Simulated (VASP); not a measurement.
# B2W (Fm-3m) in VASP: notebook, part 2 of 2

VASP 6.6.1. Earlier steps stand in the parts before.

### 3 Relaxation of cell and atoms, PBEsol

File INCAR:

```
PREC = Accurate ; ENCUT = 500
EDIFF = 1E-7 ; ISMEAR = 1
SIGMA = 0.05 ; LREAL = F
LASPH = T ; NELM = 120
ALGO = Normal ; ISIF = 3
LWAVE = F ; LCHARG = F
GGA = PS ; IBRION = 2
NSW = 50 ; EDIFFG = -0.03
GGA_COMPAT = F ; NELMIN = 4
```

File KPOINTS:

```
regular mesh
0
Gamma
  16 16 16
```

File POSCAR:

```
B2W
1.0
    0.0000000000      2.5560410670      2.5560410670
    2.5560410670      0.0000000000      2.5560410670
    2.5560410670      2.5560410670      0.0000000000
W B
1 2
Direct
    0.0000000000      0.0000000000      0.0000000000
    0.2500000000      0.2500000000      0.2500000000
    0.7500000000      0.7500000000      0.7500000000
```

Potentials or basis: VASP PAW PBE potentials, release 64 (W_sv, B).

Launch:

```sh
> cat potpaw_PBE.64/W_sv/POTCAR potpaw_PBE.64/B/POTCAR > POTCAR
> mpirun -np 1 vasp_std > vasp.out
```

OUTCAR:

```text
PREC = Accurate
   ENCUT = 500
   EDIFF = 1E-7
   ISMEAR = 1
   LREAL = F
   LASPH = T
   NELM = 120
   ISIF = 3
   GGA = PS
   IBRION = 2
   NSW = 50
   EDIFFG = -0.03
   NELMIN = 4

 ion  position               nearest neighbor table
   1  0.000  0.000  0.000-   3 2.21   3 2.21   3 2.21   2 2.21   3 2.21   2 2.21   2 2.21   2 2.21

   2  0.250  0.250  0.250-   1 2.21   1 2.21   1 2.21   1 2.21
   3  0.750  0.750  0.750-   1 2.21   1 2.21   1 2.21   1 2.21

  LATTYP: Found a face centered cubic cell.
 ALAT       =     5.1120821340

  Lattice vectors:

 A1 = (   0.0000000000,   2.5560410670,   2.5560410670)
 A2 = (   2.5560410670,   0.0000000000,   2.5560410670)
 A3 = (   2.5560410670,   2.5560410670,   0.0000000000)

Analysis of symmetry for initial positions (statically):
=====================================================================
 Subroutine PRICEL returns:
 Original cell was already a primitive cell.

 Routine SETGRP: Setting up the symmetry group for a
 face centered cubic supercell.

 Subroutine GETGRP returns: Found 48 space group operations
 (whereof 48 operations were pure point group operations)
 out of a pool of 48 trial point group operations.

The static configuration has the point symmetry O_h .

Analysis of symmetry for dynamics (positions and initial velocities):
=====================================================================
 Subroutine PRICEL returns:
 Original cell was already a primitive cell.

 Routine SETGRP: Setting up the symmetry group for a
 face centered cubic supercell.

 Subroutine GETGRP returns: Found 48 space group operations
 (whereof 48 operations were pure point group operations)
 out of a pool of 48 trial point group operations.

The dynamic configuration has the point symmetry O_h .

[... 138 lines left out ...]

--------------------------------------- Ionic step        1  -------------------------------------------

 number of electron      20.0000001 magnetization

 Free energy of the ion-electron system (eV)
  ---------------------------------------------------
  ext. energy  EPLUGINS =         0.00000000
  ---------------------------------------------------
  free energy    TOTEN  =       -24.76535813 eV

  energy without entropy =      -24.76513267  energy(sigma->0) =      -24.76528297

------------------------ aborting loop because EDIFF is reached ----------------------------------------

  FORCE on cell =-STRESS in cart. coord.  units (eV):
  Direction    XX          YY          ZZ          XY          YZ          ZX
  --------------------------------------------------------------------------------------
  -------------------------------------------------------------------------------------
  Total        0.1197389      0.1197389      0.1197389     -0.0000000      0.0000000     -0.0000000
  in kB        5.7439716      5.7439716      5.7439716     -0.0000000      0.0000000     -0.0000000
  external PRESSURE =       5.7439716 kB  Pullay stress =       0.0000000 kB
[... 61 lines left out ...]
--------------------------------------- Ionic step        3  -------------------------------------------

 number of electron      20.0000001 magnetization

 Free energy of the ion-electron system (eV)
  ---------------------------------------------------
  ext. energy  EPLUGINS =         0.00000000
  ---------------------------------------------------
  free energy    TOTEN  =       -24.76550891 eV

  energy without entropy =      -24.76530456  energy(sigma->0) =      -24.76544079

 E-fermi :   7.7428     XC(G=0): -12.2670

 val. band max:        7.7403501026   @ k =   0.1875   0.1250   0.0000
 cond. band min:       7.7650147221   @ k =  -0.1875   0.1875   0.0625
 fundamental gap:      0.0246646195
 Fermi energy:         7.7427651971

 k-point     1 :       0.0000    0.0000    0.0000
  band No.  band energies     occupation
      1     -66.0414      2.00000
      2     -30.3319      2.00000
      3     -30.3319      2.00000
      4     -30.3319      2.00000
      5      -4.4007      2.00000
      6       2.4578      2.00000
      7       2.4578      2.00000
      8       2.4578      2.00000
      9       7.5418      2.00000
     10       7.5418      2.00000
     11       7.8062     -0.07034
     12      12.0519      0.00000
     13      12.0519      0.00000
     14      12.0519      0.00000
[... 377 lines left out ...]
      1     -66.0410      2.00000
      2     -30.3443      2.00000
      3     -30.3361      2.00000
      4     -30.3332      2.00000
      5      -4.2027      2.00000
      6       2.2059      2.00000
      7       2.5578      2.00000
      8       2.5892      2.00000
      9       7.1521      2.00000
     10       7.4664      2.00000
     11       8.2410     -0.00000
     12      11.9481      0.00000
     13      12.1260      0.00000
     14      12.4054      0.00000

 [... further k-points ...]

------------------------ aborting loop because EDIFF is reached ----------------------------------------

  FORCE on cell =-STRESS in cart. coord.  units (eV):
  Direction    XX          YY          ZZ          XY          YZ          ZX
  --------------------------------------------------------------------------------------
  -------------------------------------------------------------------------------------
  Total        0.0009158      0.0009158      0.0009158     -0.0000000      0.0000000     -0.0000000
  in kB        0.0438216      0.0438216      0.0438216     -0.0000000      0.0000000     -0.0000000
  external PRESSURE =       0.0438216 kB  Pullay stress =       0.0000000 kB
[... 18 lines left out ...]
  FREE ENERGIE OF THE ION-ELECTRON SYSTEM (eV)
  ---------------------------------------------------
  free  energy   TOTEN  =       -24.7655089072 eV

  energy  without entropy=      -24.7653045585  energy(sigma->0) =      -24.76544079

 reached required accuracy - stopping structural energy minimisation
```

CONTCAR:

```text
B2W
   1.00000000000000
    -0.0000000000000000    2.5582000955858830    2.5582000955858830
     2.5582000955858830   -0.0000000000000000    2.5582000955858830
     2.5582000955858830    2.5582000955858830    0.0000000000000000
  W               B
     1     2
Direct
     0.0000000000000000    0.0000000000000000    0.0000000000000000
     0.2500000000000000    0.2500000000000000    0.2500000000000000
     0.7500000000000000    0.7500000000000000    0.7500000000000000

  0.00000000E+00  0.00000000E+00  0.00000000E+00
  0.00000000E+00  0.00000000E+00  0.00000000E+00
  0.00000000E+00  0.00000000E+00  0.00000000E+00
```

Run time: 4.5 min. Hardware: 1 thread of Intel Xeon 8259CL, shared host; peak memory 0.21 GiB.

What came out:

- Free energy: -24.7655 eV
- Relaxed volume: 11.16 Å³/atom
- Relaxed cell: a = 3.618 Å, b = 3.618 Å, c = 3.618 Å, α = 60.00°, β = 60.00°, γ = 60.00°
- Space group after relaxing (to 0.1 Å): Fm-3m (No. 225)
- Energy gained by relaxing: 0.1 meV/atom
- Ionic steps: 3
- Pressure after relaxing: 0.0 GPa
- Band gap on the k mesh: zero (bands 10 and 11 overlap by 1.57 eV)

Step by step:
```csv
step,energy change (eV),largest force (eV/Å),pressure (GPa),volume (Å³)
1,0.0000,0.0000,0.57,33.40
2,0.0001,0.0000,-0.71,33.59
3,-0.0002,0.0000,0.00,33.48
```

Final structure:
```cif
data_structure
_symmetry_space_group_name_H-M 'P 1'
_symmetry_Int_Tables_number 1
_cell_length_a 3.6178
_cell_length_b 3.6178
_cell_length_c 3.6178
_cell_angle_alpha 60.000
_cell_angle_beta 60.000
_cell_angle_gamma 60.000
_cell_volume 33.48
loop_
_atom_site_label
_atom_site_type_symbol
_atom_site_fract_x
_atom_site_fract_y
_atom_site_fract_z
_atom_site_occupancy
W1 W 0.00000 0.00000 0.00000 1
B1 B 0.25000 0.25000 0.25000 1
B2 B 0.75000 0.75000 0.75000 1
```

Caveat: the PAW data sets were made with another functional, which shifts forces and pressure a little; spin-orbit coupling is left out, which moves the levels of the heavy elements.

The gap in the log of VASP goes by the Fermi energy; the results here count the filled bands.